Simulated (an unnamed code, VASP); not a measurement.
# GeSe: VASP beside the unnamed code, part 2 of 2

One calculation is typed for both programs; each brings its own data sets. How far apart do they land? Of the first pair: The structure shown is the start of the unnamed-code relaxation below; VASP solves that cell, so the two are compared at the walk's first step.

VASP 6.6.1 and the unnamed code.

So far. Step 4 (Comparison): The forces differ by 11 meV/Å r.m.s., which is 10.3 % of the r.m.s. force of 0.109 eV/Å (both taken over all components). Where the cell holds vacuum, a pressure given here is an average over it and none of the material. Step 5 (unnamed code: relaxation, PBE with D3(BJ)): This is the run of step 2 again, met here at its other cell.

### 6. VASP: single point, PBE with D3(BJ), relaxed cell, pair 2

Level of this step: PBE with D3(BJ); plane waves and PAW (Ge_d, Se) (VASP).

The same cell, functional, mesh and smearing now go to VASP, with its own data sets.

Contents of INCAR:

```
SYSTEM = GeSe
PREC = Accurate
ENCUT = 410
EDIFF = 1E-06
NELM = 120
ISMEAR = -1
SIGMA = 0.02
LREAL = .FALSE.
ALGO = Normal
GGA = PE
IVDW = 12
NBANDS = 26
LORBIT = 11
LWAVE = .FALSE.
LCHARG = .FALSE.
ISIF = 2
LDIPOL = .TRUE.
IDIPOL = 3
DIPOL = 0.5 0.5 0.5
LVHAR = .TRUE.
LASPH = .TRUE.
GGA_COMPAT = .FALSE.
EFERMI = MIDGAP
NELMDL = -8
KPAR = 2
```

Contents of POSCAR:

```
GeSe
1.0
    4.2484537565      0.0000000000      0.0000000000
    0.0000000000      3.9543661271      0.0000000000
    0.0000000000      0.0000000000     32.8000000000
Ge Se
2 2
Direct
    0.0958981502      0.2500000000      0.4630518661
    0.5958981502      0.7500000000      0.5369481339
    0.5121018498      0.7500000000      0.4604077440
    0.0121018498      0.2500000000      0.5395922560
```

Contents of KPOINTS:

```
Automatic mesh
0
Gamma
6 6 1
0 0 0
```

PAW data sets: Ge_d and Se (PBE family, release 64).

The run is started by

```sh
mpirun -np 2 vasp_std
```

Numbers of over 12 decimals in the logs are rounded to 6 here.

Log:

```text
[... set-up lines as in an earlier step ...]
 entering main loop
       N       E                     dE             d eps       ncg     rms          rms(c)
DAV:   1     0.257599323312E+03    0.25760E+03   -0.16105E+04   968   0.121E+03
DAV:   2     0.205268807886E+02   -0.23707E+03   -0.23183E+03  1164   0.251E+02
DAV:   3    -0.158284189564E+02   -0.36355E+02   -0.36262E+02  1188   0.116E+02
DAV:   4    -0.170450916546E+02   -0.12167E+01   -0.12126E+01  1060   0.273E+01
[...]
DAV:  22    -0.168394118586E+02   -0.67150E-05   -0.20413E-07   742   0.181E-03    0.218E-04
DAV:  23    -0.168394162333E+02   -0.43747E-05   -0.14774E-07   634   0.122E-03    0.121E-04
DAV:  24    -0.168394169148E+02   -0.68153E-06   -0.14679E-08   684   0.661E-04
   1 F= -.17781152E+02 E0= -.17781152E+02  d E =-.178121E-17
```

OUTCAR, selected parts (step 6):

```text
 Edisp (eV)   -0.94173

  Total      -0.10995    -0.07279    -0.03815     0.00000     0.00000     0.00000
  in kB      -0.31968    -0.21165    -0.11094     0.00000     0.00000     0.00000
  external pressure =       -0.21 kB  Pullay stress =        0.00 kB

 POSITION                                       TOTAL-FORCE (eV/Angst)
 -----------------------------------------------------------------------------------
      0.40742      0.98859     15.18810        -0.009175      0.000000     -0.017669
      2.53165      2.96577     17.61190        -0.009175     -0.000000      0.017669
      2.17564      2.96577     15.10137         0.009175     -0.000000     -0.019626
      0.05141      0.98859     17.69863         0.009175     -0.000000      0.019626
 -----------------------------------------------------------------------------------
    total drift:                               -0.004164      0.000000      0.000049

  FREE ENERGIE OF THE ION-ELECTRON SYSTEM (eV)
  ---------------------------------------------------
  free  energy   TOTEN  =       -17.7811518739 eV

  energy  without entropy=      -17.7811518739  energy(sigma->0) =      -17.78115187

[... 1 part as in an earlier step ...]

[... 2 further parts left out ...]
[key lines of the parts left out:]
E-fermi :  -2.4073
```

### 7. Differences

What differs besides the data sets and the points named for the pairs above, as far as they apply: the data sets hold 60 valence electrons in the unnamed code (on its default PAW (the set named soft_2) files) and 40 in VASP. Total energies have different zeros and are not compared.

Both answers:

```
              quantity  unnamed  VASP  difference
gap on the k mesh (eV)   1.552  1.547      +0.005
```

The largest component of a force difference here is 16 meV/Å. A gap on the mesh is an upper bound, since the band edges may lie between its points. Where the cell holds vacuum, a pressure given here is an average over it and none of the material.

### 8. The unnamed code: relaxation, PBE with D3(BJ)

The two programs are compared at the cell with which this relaxation starts, whose forces are those of its first step. This pair takes another cell of the material, with 8 atoms against 4 for the pair before.

The structure compared here is the start of the unnamed-code relaxation; VASP solves that cell, so the two are compared at the walk's first step.

Contents of input.yaml:

```yaml
crystal:
  lattice:
    - [4.39, 0.0, 0.0]
    - [0.0, 3.83, 0.0]
    - [0.0, 0.0, 43.6]
  atoms:
    - { symbol: Ge, position: [0.11, 0.25, 0.4058584862] }
    - { symbol: Ge, position: [0.61, 0.75, 0.4699442661] }
    - { symbol: Se, position: [0.498, 0.75, 0.4123167431] }
    - { symbol: Se, position: [0.998, 0.25, 0.4634860092] }
    - { symbol: Ge, position: [0.89, 0.75, 0.5941415138] }
    - { symbol: Ge, position: [0.39, 0.25, 0.5300557339] }
    - { symbol: Se, position: [0.502, 0.25, 0.5876832569] }
    - { symbol: Se, position: [0.002, 0.75, 0.5365139908] }
  periodic: [true, true, false]
kpoints:
  mp_grid: { grid: [6, 6, 1] }
hamiltonian:
  xc: pbe
  dispersion: d3bj
scf:
  occupations: { method: fermi_dirac, width: 0.02 }
relax:
  f_tol: 0.01
  max_steps: 100
  cell: {}
```

The run is started by

```sh
dft run input.yaml --threads 3 --pin off --max-ram 92160MiB --backend cuda --events-out ev --progress --plain --runs-dir out --devices 1 --max-vram 13GiB
```

Log:

```text
GPUs: using 1 of 1 available (devices: 1).
[...]
GPU FFT provider: cuFFT
GPU libraries: cuBLAS 13.8.2, cuFFT 12.4.0, cuSOLVER 12.3.4
Crystal: 8 atoms, lattice volume = 733.077 Å³
Basis set: ecut = 420 eV, 14403 PW (Γ), exchange–correlation on 60×54×600 points (8 copies of the dense FFT grid, shifted against one another)
[...]
atoms:
    - { symbol: Ge, position: [0.098538, 0.250000, 0.407094] }
    - { symbol: Ge, position: [0.602025, 0.750000, 0.466745] }
    - { symbol: Se, position: [0.501842, 0.750000, 0.408640] }
    - { symbol: Se, position: [1.003333, 0.250000, 0.464466] }
    - { symbol: Ge, position: [0.901462, 0.750000, 0.592906] }
    - { symbol: Ge, position: [0.397975, 0.250000, 0.533255] }
    - { symbol: Se, position: [0.498158, 0.250000, 0.591360] }
    - { symbol: Se, position: [-0.00333321, 0.750000, 0.535534] }
[key lines of the parts left out:]
SCF converged after 11 iterations
Free energy (F): -39060.281989 eV
Fermi energy:    -4.057400 eV
P = ½ c Tr σ = -0.0072 N/m
```

It took 45 s on 1 × NVIDIA H100 80GB HBM3 (shared by up to 6 runs) with 3 threads of AMD EPYC 7R13 (Zen 3), shared host; peak memory 1.2 GiB.

### 9. VASP: single point, PBE with D3(BJ), start cell, pair 3

The same cell, functional, mesh and smearing now go to VASP, with its own data sets.

Edit INCAR of step 6 so:

```diff
@@ -11,3 +11,3 @@
 IVDW = 12
-NBANDS = 26
+NBANDS = 49
 LORBIT = 11
```

Contents of POSCAR:

```
GeSe
1.0
    4.3900000000      0.0000000000      0.0000000000
    0.0000000000      3.8300000000      0.0000000000
    0.0000000000      0.0000000000     43.6000000000
Ge Se
4 4
Direct
    0.1100000000      0.2500000000      0.4058584862
    0.6100000000      0.7500000000      0.4699442661
    0.8900000000      0.7500000000      0.5941415138
    0.3900000000      0.2500000000      0.5300557339
    0.4980000000      0.7500000000      0.4123167431
    0.9980000000      0.2500000000      0.4634860092
    0.5020000000      0.2500000000      0.5876832569
    0.0020000000      0.7500000000      0.5365139908
```

KPOINTS is that of step 6.

The run is started by

```sh
mpirun -np 2 vasp_std
```

Log:

```text
[banner, memory and clock lines left out]
running    2 mpi-ranks, on    1 nodes
[...]
LDA part: xc-table for (Slater+PW92), standard interpolation
 POSCAR, INCAR and KPOINTS ok, starting setup
[...]
entering main loop
       N       E                     dE             d eps       ncg     rms          rms(c)
DAV:   1     0.653423510186E+03    0.65342E+03   -0.32467E+04  1848   0.157E+03
DAV:   2     0.747838785136E+02   -0.57864E+03   -0.56252E+03  2090   0.353E+02
DAV:   3    -0.274551461230E+02   -0.10224E+03   -0.99889E+02  2179   0.158E+02
DAV:   4    -0.337992326545E+02   -0.63441E+01   -0.62340E+01  1762   0.445E+01
[...]
DAV:  25    -0.336537800967E+02   -0.43773E-05   -0.10805E-07  1134   0.111E-03    0.111E-04
DAV:  26    -0.336537821800E+02   -0.20834E-05   -0.60016E-08  1100   0.879E-04    0.699E-05
DAV:  27    -0.336537827225E+02   -0.54243E-06   -0.20820E-08  1074   0.619E-04
   1 F= -.36021873E+02 E0= -.36021873E+02  d E =-.140537E-11
```

OUTCAR, selected parts (step 9):

```text
 Edisp (eV)   -2.36809

  Total       1.82175     2.16250     0.99145     0.00000     0.00000     0.21866
  in kB       3.98152     4.72626     2.16687     0.00000     0.00000     0.47789
  external pressure =        3.62 kB  Pullay stress =        0.00 kB

 POSITION                                       TOTAL-FORCE (eV/Angst)
 -----------------------------------------------------------------------------------
      0.48290      0.95750     17.69543        -0.132663     -0.000000      0.109315
      2.67790      2.87250     20.48957        -0.060949      0.000000      0.033443
      3.90710      2.87250     25.90457         0.132663      0.000000     -0.109315
      1.71210      0.95750     23.11043         0.060949      0.000000     -0.033443
      2.18622      2.87250     17.97701         0.095748     -0.000000     -0.273067
      4.38122      0.95750     20.20799         0.092767      0.000000     -0.036108
      2.20378      0.95750     25.62299        -0.095748      0.000000      0.273067
      0.00878      2.87250     23.39201        -0.092767      0.000000      0.036108
 -----------------------------------------------------------------------------------
    total drift:                               -0.000000      0.000000     -0.000000

  FREE ENERGIE OF THE ION-ELECTRON SYSTEM (eV)
  ---------------------------------------------------
  free  energy   TOTEN  =       -36.0218733091 eV

  energy  without entropy=      -36.0218733091  energy(sigma->0) =      -36.02187331

[... 3 further parts left out ...]
[key lines of the parts left out:]
E-fermi :  -1.8746
```

### 10. Comparison

What differs besides the data sets and the points named for the pairs above, as far as they apply: the data sets hold 120 valence electrons in the unnamed code (on its default PAW (the set named soft_2) files) and 80 in VASP. Total energies have different zeros and are not compared.

Forces (eV/Å; atoms numbered as in POSCAR):

| atom | unnamed code x, y, z | VASP x, y, z |
| --- | --- | --- |
| Ge1 | -0.119, 0.000, 0.124 | -0.133, 0.000, 0.109 |
| Ge2 | -0.048, 0.000, 0.016 | -0.061, 0.000, 0.033 |
| Ge3 | 0.119, 0.000, -0.124 | 0.133, 0.000, -0.109 |
| Ge4 | 0.048, 0.000, -0.016 | 0.061, 0.000, -0.033 |
| Se5 | 0.083, 0.000, -0.263 | 0.096, 0.000, -0.273 |
| Se6 | 0.080, 0.000, -0.046 | 0.093, 0.000, -0.036 |
| Se7 | -0.083, 0.000, 0.263 | -0.096, 0.000, 0.273 |
| Se8 | -0.080, 0.000, 0.046 | -0.093, 0.000, 0.036 |

The forces differ by 11 meV/Å r.m.s., which is 10.5 % of the r.m.s. force of 0.103 eV/Å (both taken over all components). Where the cell holds vacuum, a pressure given here is an average over it and none of the material.

### 11. Results

```json
{"r.m.s. force difference (single point, PBE with D3(BJ), start cell, pair 1)": "11 meV/Å", "difference in gap on the k mesh (single point, PBE with D3(BJ), relaxed cell, pair 2)": "0.0046 eV", "r.m.s. force difference (single point, PBE with D3(BJ), relaxed cell, pair 2)": "11 meV/Å", "r.m.s. force difference (single point, PBE with D3(BJ), start cell, pair 3)": "11 meV/Å"}
```

In words: The r.m.s. force difference is 11 meV/Å (single point, PBE with D3(BJ), start cell, pair 1), within the 12 meV/Å picked in this series as the mark of a large difference. The data sets hold unlike numbers of valence electrons (60 in the unnamed code and 40 in VASP and 120 in the unnamed code and 80 in VASP), so part of the differences may come from the potentials. 1 further pair of this series is not shown here. Such differences can come from data sets, numerical settings and the points named under the comparisons, not from the functional's error against experiment.

[Lines on the potential files, build, host, timing and source positions are cut from VASP's logs without a mark.]

[Logs are printed without paths, hosts, clocks, repeated set-up lines and the standing remarks that a program may print on its own settings, such as how far it seeks lower states.]

[Hosts, paths, dates, database ids (printed as entryN), source tags and the programs' standing remarks are cut or masked in the printed files.]

[VASP runs that did not converge can be left out without a line of their own.]
